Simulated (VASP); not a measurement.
All values below come from PBE GGA, VASP's PBE PAW potentials (set 64) (plane waves; VASP).

VASP ran on this input.

### KPOINTS
```
Automatic mesh
0
Gamma
6 6 6
0 0 0
```

POSCAR:
```
HgSe
3.0287520
  0.0000000000   1.0000000000   1.0000000000
  1.0000000000   0.0000000000   1.0000000000
  1.0000000000   1.0000000000   0.0000000000
Hg Se
1 1
Cartesian
  0.0142480000   0.0073170000  -0.0091670000
  0.4857520000   0.4926830000   0.5091670000
```

**INCAR**
```
ALGO = Normal
EDIFF = 1E-6
ENCUT = 300
GGA = PE
ISIF = 2
ISMEAR = -1
LASPH = .TRUE.
LCHARG = .FALSE.
LMAXMIX = 6
LREAL = .FALSE.
LWAVE = .FALSE.
NELM = 100
PREC = Accurate
SIGMA = 0.02
SYSTEM = HgSe
```

POTCAR, in this order: Hg Se (PBE.64 set). Program: vasp_std.

What will the output report for the number of irreducible k-points (NKPTS), largest plane-wave count, number of space-group operations, FFT grid (NGX, NGY, NGZ)?

| Property | Result |
|---|---|
| number of irreducible k-points (NKPTS) | 112 |
| largest plane-wave count | 662 |
| number of space-group operations | 1 |
| FFT grid (NGX, NGY, NGZ) | 24 × 24 × 24 |

The structure is a typed HgSe crystal (F-43m). The cell was not relaxed at this level, atoms are displaced from their ideal sites.
